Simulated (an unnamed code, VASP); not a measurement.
## Cross-check of PdPt22 (S3(112) boundary in fcc Pt with Pd (substitutional)) between VASP and the unnamed code

Wanted: the spread between two codes on one cell, functional and k mesh. Of the first pair: The structure shown is the start of the unnamed-code relaxation below; VASP solves that cell, so the two are compared at the walk's first step.

Calculated with the unnamed code; plane waves, with VASP 6.6.1 beside it; PBE.

### 1. Starting point

The cell holds 23 atoms: 22 Pt and 1 Pd. Its edges and angles: a = 2.773 Å, b = 6.793 Å, c = 29.412 Å, α = 90.0°, β = 90.0°, γ = 90.0°. It derives from Pt. As first built, before any earlier steps moved the atoms or strained the cell (in the runner's words): plane [1, 1, 2]; removed 2; opened 0. Vacuum lies along c.

### 2. The unnamed code: relaxation, PBE

The unnamed code runs on its PAW soft_1 files.

The two programs are compared at the cell with which this relaxation starts, whose forces are those of its first step.

Input file input.yaml:

```yaml
crystal:
  lattice:
    - [2.7731313745, 0.0, 0.0]
    - [0.0, 6.7927568571, 0.0]
    - [0.0, 0.0, 29.4122836744]
  atoms:
    - { symbol: Pt, position: [2.0e-10, 0.3333333333, 0.1699970004] }
    - { symbol: Pt, position: [0.5000000002, 0.0, 0.1972146786] }
    - { symbol: Pt, position: [1.0e-10, 0.6666666667, 0.2244323569] }
    - { symbol: Pt, position: [0.5000000001, 0.3333333333, 0.2516500351] }
    - { symbol: Pt, position: [1.0e-10, 0.0, 0.2788677133] }
    - { symbol: Pt, position: [0.5000000001, 0.6666666667, 0.3060853915] }
    - { symbol: Pt, position: [1.0e-10, 0.3333333333, 0.3333030697] }
    - { symbol: Pt, position: [0.5000000001, 0.0, 0.360520748] }
    - { symbol: Pt, position: [0.0, 0.6666666667, 0.3877384262] }
    - { symbol: Pt, position: [0.5, 0.3333333333, 0.4149561044] }
    - { symbol: Pd, position: [0.0, 0.0, 0.4421737826] }
    - { symbol: Pt, position: [0.0, 0.6666666667, 0.4966091391] }
    - { symbol: Pt, position: [0.5000000001, 0.0, 0.5238268173] }
    - { symbol: Pt, position: [1.0e-10, 0.3333333333, 0.5510444955] }
    - { symbol: Pt, position: [0.5000000001, 0.6666666667, 0.5782621737] }
    - { symbol: Pt, position: [1.0e-10, 0.0, 0.605479852] }
    - { symbol: Pt, position: [0.5000000001, 0.3333333333, 0.6326975302] }
    - { symbol: Pt, position: [1.0e-10, 0.6666666667, 0.6599152084] }
    - { symbol: Pt, position: [0.5000000002, 0.0, 0.6871328866] }
    - { symbol: Pt, position: [2.0e-10, 0.3333333333, 0.7143505648] }
    - { symbol: Pt, position: [0.5000000002, 0.6666666667, 0.7415682431] }
    - { symbol: Pt, position: [2.0e-10, 0.0, 0.7687859213] }
    - { symbol: Pt, position: [0.5000000002, 0.3333333333, 0.7960035995] }
kpoints:
  mp_grid: { grid: [8, 4, 1] }
hamiltonian:
  xc: pbe
  pseudopotentials: { kind: paw, paw: { folder: soft_1 } }
scf:
  occupations: { method: fermi_dirac, width: 0.1 }
relax:
  f_tol: 0.03
  max_steps: 80
  constraints: [{ sites: [0, 1, 2, 3] }]
```

The run is started by

```bash
> dft run input.yaml --threads 4 --pin off --max-ram 15360MiB --backend cpu --events-out ev --progress --plain --runs-dir out
```

Numbers of over 12 decimals in the logs are rounded to 6 here.

The log of the run:

```text
Engine: dft, x86_64-unknown-linux-gnu
Pseudopotentials: kind: paw
Pseudopotential: Pt, paw, valence charge 18, recommended cutoff 420 eV (normal), soft_1/Pt.paw
Pseudopotential: Pd, paw, valence charge 18, recommended cutoff 420 eV (normal), soft_1/Pd.paw
Functional definition: PBE
  parameter kappa = 0.804
  parameter beta = 0.066725
  exchange = pbe_x(kappa = kappa, mu = beta*pi^2/3)
  correlation = pbe_c(beta = beta)
Crystal: 23 atoms, lattice volume = 554.045 Å³
Basis set: ecut = 420 eV, 10909 PW (Γ), exchange–correlation on 40×96×400 points (8 copies of the dense FFT grid, shifted against one another)
Bands: 249, of which v1, the nominal top of the filled ones, is band 207 counted from 1 (206 counted from 0)
Symmetry: 2 space group operations
Space group: Pm (ITA 6), of the structure as read, at distance tolerance 8.2e-5 Å
k-points: 15 of 32 (time reversal used)
Non-local potential: Pt, projectors of the file, l = 0: 3, l = 1: 2, l = 2: 2, l = 3: 1
Non-local potential: Pd, projectors of the file, l = 0: 2, l = 1: 2, l = 2: 2, l = 3: 1
PAW form: soft (Blöchl's): semilocal exchange-correlation on the pseudo side does not see the compensation charge
PAW one-centre angular grid: Pt, 590 points (default); XC on 64 Gauss nodes
PAW one-centre angular grid: Pd, 590 points (default); XC on 64 Gauss nodes
Initial density: superposition of atomic densities (neutral atoms: chi_scale 0, normalization atom)
Initial wavefunctions: pseudopotential atomic-orbital guess
Functional: x = pbe(κ = 0.804, μ = 0.219515), c = pbe(β = 0.066725)
SCF iter   1: F=—  HF=-282523.317580 eV  |F-HF|=—  |Δ(HF+E_count)|=         —  Δρ=1.15e-1  dr2=2.76e2  ethr=3.10e-3  ⟨swp⟩=6.0  Hψ=13493  notcnv=0  defer=89
preconditioner: auto → LDOS  [metal: Δε(μ)=0.001 eV  Ē_g=7.598 eV  σ=0.100 eV  W_gap=0.00  n_scr=162 (ndim 8)  ℏωp=23.9 eV  f_vac=0.313  D(μ)=34.58/eV (n_scr^D=370)  β→1.0]
SCF iter   2: F=—  HF=-282518.106278 eV  |F-HF|=—  |Δ(HF+E_count)|=    5.21e0  Δρ=6.80e-2  dr2=3.19e1  ethr=3.10e-3  ⟨swp⟩=3.0  Hψ=9422  notcnv=0  defer=264
SCF iter   3: F=—  HF=-282511.856040 eV  |F-HF|=—  |Δ(HF+E_count)|=    6.25e0  Δρ=1.78e-2  dr2=4.51e0  ethr=3.10e-3  ⟨swp⟩=2.2  Hψ=7407  notcnv=0  defer=311
SCF iter   4: F=—  HF=-282511.178126 eV  |F-HF|=—  |Δ(HF+E_count)|=   6.78e-1  Δρ=5.38e-3  dr2=9.27e-1  ethr=1.09e-3  ⟨swp⟩=2.4  Hψ=6559  notcnv=0  defer=297
SCF iter   5: F=—  HF=-282511.161721 eV  |F-HF|=—  |Δ(HF+E_count)|=   1.64e-2  Δρ=2.89e-3  dr2=2.67e-1  ethr=2.24e-4  ⟨swp⟩=2.0  Hψ=5100  notcnv=0  defer=297
SCF iter   6: F=—  HF=-282511.147149 eV  |F-HF|=—  |Δ(HF+E_count)|=   1.46e-2  Δρ=1.05e-3  dr2=4.51e-2  ethr=6.46e-5  ⟨swp⟩=2.1  Hψ=4298  notcnv=0  defer=297
SCF iter   7: F=—  HF=-282511.147260 eV  |F-HF|=—  |Δ(HF+E_count)|=   1.11e-4  Δρ=3.83e-4  dr2=3.68e-3  ethr=1.09e-5  ⟨swp⟩=1.5  Hψ=3699  notcnv=0  defer=297
SCF iter   8: F=—  HF=-282511.145952 eV  |F-HF|=—  |Δ(HF+E_count)|=   1.31e-3  Δρ=1.89e-4  dr2=6.48e-4  ethr=8.90e-7  ⟨swp⟩=2.0  Hψ=4702  notcnv=0  defer=297
SCF iter   9: F=—  HF=-282511.145920 eV  |F-HF|=—  |Δ(HF+E_count)|=   3.23e-5  Δρ=5.89e-5  dr2=5.80e-5  ethr=1.56e-7  ⟨swp⟩=2.1  Hψ=4686  notcnv=0  defer=297
SCF iter  10: F=-282511.145909 eV  HF=-282511.145921 eV  |F-HF|=1.20e-5  |Δ(HF+E_count)|=   1.07e-6  Δρ=3.00e-5  dr2=1.31e-5  ethr=5.43e-9  ⟨swp⟩=4.2  Hψ=11459  notcnv=0
SCF 1 converged in 10 iterations: F = -282511.145909 eV  dr2 = 1.31e-5
  greatest PAW one-centre occupation: 1.000 electrons in one spin orbital (limit 2), on the Pt atom at site 15 (counted from 0), in its partial waves of l = 0
relax step   1: F+E_penalty+E_count = -282511.14590891 eV  Δ(F+E_penalty+E_count) = +0.000e0 eV  max|allowed force component| = 1.156e0 eV/Å  Δτ_max = 0.0000 Å  (10 SCF iters, dr2 threshold 2.25e-5 eV, accepted)
[...]
relax step  10: F+E_penalty+E_count = -282512.36531665 eV  Δ(F+E_penalty+E_count) = -2.478e-3 eV  max|allowed force component| = 3.953e-2 eV/Å  Δτ_max = 0.0798 Å  (8 SCF iters, dr2 threshold 5.86e-6 eV, accepted)
[...]
relax step  11: F+E_penalty+E_count = -282512.36509541 eV  Δ(F+E_penalty+E_count) = +2.212e-4 eV  max|allowed force component| = 6.687e-2 eV/Å  Δτ_max = 0.0311 Å  (9 SCF iters, rejected (line search))
[...]
relax step  12: F+E_penalty+E_count = -282512.36598686 eV  Δ(F+E_penalty+E_count) = -6.702e-4 eV  max|allowed force component| = 4.874e-3 eV/Å  Δτ_max = 0.0137 Å  (8 SCF iters, accepted)
SCF converged after 8 iterations
Free energy (F): -282512.365987 eV
Harris-Foulkes:  -282512.365987 eV  (|F-HF|=3.41e-8)
Internal energy: -282511.052634 eV  (E = F + TS)
E sigma→0 (E₀):  -282511.709310 eV
Entropy (-TS):   -1.313353 eV (-57.102 meV/atom)
Fermi energy:    12.383125 eV
--- Per-component energies (eV) ---
  E_band       = -7337.808903
  E_kinetic    = 13559.373855
  E_local      = -514298.539953  (includes V_loc(G=0)·N_el)
  E_nonlocal   = 4854.679525
  E_hartree    = 251042.874418
  E_xc         = -5237.351639
  E_vxc        = -6128.344081  (∫ρ·V_xc dr)
  E_paw        = -212454.336701  (= ΣΔE_a)
  E_vpaw       = -7410.771355  (= ΣTr[D̂ρ^β])
  E_aug_tail   = 0.025167  (compensation charges beyond the density's cutoff)
  E_ewald      = 180022.222695
  E_smearing   = -1.313353  (= −TS)
  E_closure    = -0.000000  (closes the sum)
  Σ components = -282512.365987   (vs F -282512.365987, Δ=0.00e0)
--- Forces (eV/Å), atoms counted from 1 ---
  atom   1  Pt    -0.00000000    -0.22358951     0.48552464
  atom   2  Pt    -0.00000000    -0.17961456    -0.16765338
  atom   3  Pt     0.00000000     0.21068183    -0.61172218
  atom   4  Pt     0.00000000     0.19543586     0.28719736
  atom   5  Pt    -0.00000000    -0.00025955     0.00076282
  atom   6  Pt    -0.00000000    -0.00020143    -0.00094896
  atom   7  Pt     0.00000000     0.00219125    -0.00087774
  atom   8  Pt    -0.00000000     0.00206724     0.00174647
  atom   9  Pt     0.00000000    -0.00271064     0.00132159
  atom  10  Pt    -0.00000000    -0.00314558     0.00048472
  atom  11  Pd     0.00000000     0.00286085    -0.00487439
  atom  12  Pt     0.00000000    -0.00133421     0.00287356
  atom  13  Pt     0.00000000     0.00133302     0.00343567
  atom  14  Pt     0.00000000     0.00029124     0.00110785
  atom  15  Pt    -0.00000000     0.00022309    -0.00236005
  atom  16  Pt     0.00000000    -0.00037174    -0.00023742
  atom  17  Pt     0.00000000    -0.00082659     0.00138963
  atom  18  Pt     0.00000000    -0.00190226     0.00143707
  atom  19  Pt    -0.00000000    -0.00133379     0.00047054
  atom  20  Pt    -0.00000000    -0.00137125     0.00160311
  atom  21  Pt    -0.00000000     0.00038091     0.00110366
  atom  22  Pt    -0.00000000     0.00050004    -0.00045573
  atom  23  Pt     0.00000000     0.00068484    -0.00126618
  max |Σ_I F_I| component: 6.27e-5 eV/Å
--- Relaxed structure (12 steps of the walk, 11 accepted, 0 SCFs on fresh bases) ---
  F+E_penalty+E_count = -282512.36598686 eV   max|allowed force component| = 4.874e-3 eV/Å
  atoms:
    - { symbol: Pt, position: [0.0, 0.333333, 0.1699970004] }
    - { symbol: Pt, position: [0.500000, 0.0, 0.197215] }
    - { symbol: Pt, position: [0, 0.666667, 0.2244323569] }
    - { symbol: Pt, position: [0.500000, 0.333333, 0.251650] }
    - { symbol: Pt, position: [-2.0627309960107274e-18, -0.00758502, 0.280871] }
    - { symbol: Pt, position: [0.500000, 0.662186, 0.310444] }
    - { symbol: Pt, position: [-1.5721543744300891e-18, 0.327552, 0.334840] }
    - { symbol: Pt, position: [0.500000, -0.00720367, 0.364828] }
    - { symbol: Pt, position: [7.237046325461925e-19, 0.669328, 0.397109] }
    - { symbol: Pt, position: [0.500000, 0.333756, 0.416745] }
    - { symbol: Pd, position: [2.6486276997541843e-18, 0.00973946, 0.448414] }
    - { symbol: Pt, position: [-4.4777043023766743e-17, 0.502014, 0.485346] }
    - { symbol: Pt, position: [0.500000, -0.170488, 0.515800] }
    - { symbol: Pt, position: [-4.649855271907321e-17, 0.162350, 0.537959] }
    - { symbol: Pt, position: [0.500000, 0.491534, 0.568442] }
    - { symbol: Pt, position: [-4.63696780040236e-17, -0.170509, 0.598469] }
    - { symbol: Pt, position: [0.500000, 0.164719, 0.624046] }
    - { symbol: Pt, position: [-4.6291769805152575e-17, 0.496444, 0.652868] }
    - { symbol: Pt, position: [0.500000, -0.176438, 0.681548] }
    - { symbol: Pt, position: [-4.5445603998163e-17, 0.166222, 0.706114] }
    - { symbol: Pt, position: [0.500000, 0.489779, 0.742377] }
    - { symbol: Pt, position: [-5.079476021511148e-17, -0.186781, 0.765553] }
    - { symbol: Pt, position: [0.500000, 0.140463, 0.786062] }
```

Run time: 7.5 min. Hardware: 4 threads of Intel Xeon Platinum 8488C (Sapphire Rapids), shared host; peak memory 3.5 GiB.

Reading the cycles: dr2 is the Hartree energy of the density residual (eV), the measure of convergence; HF is the Harris–Foulkes estimate of the energy, which meets the free energy F at convergence.

[end of part 1 of 2]

[Lines on the potential files, build, host, timing and source positions are cut from VASP's logs without a mark.]

[Logs are printed without paths, hosts, clocks, repeated set-up lines and the standing remarks that a program may print on its own settings, such as how far it seeks lower states.]

[Hosts, paths, dates, database ids (printed as entryN), source tags and the programs' standing remarks are cut or masked in the printed files.]

[VASP runs that did not converge can be left out without a line of their own.]
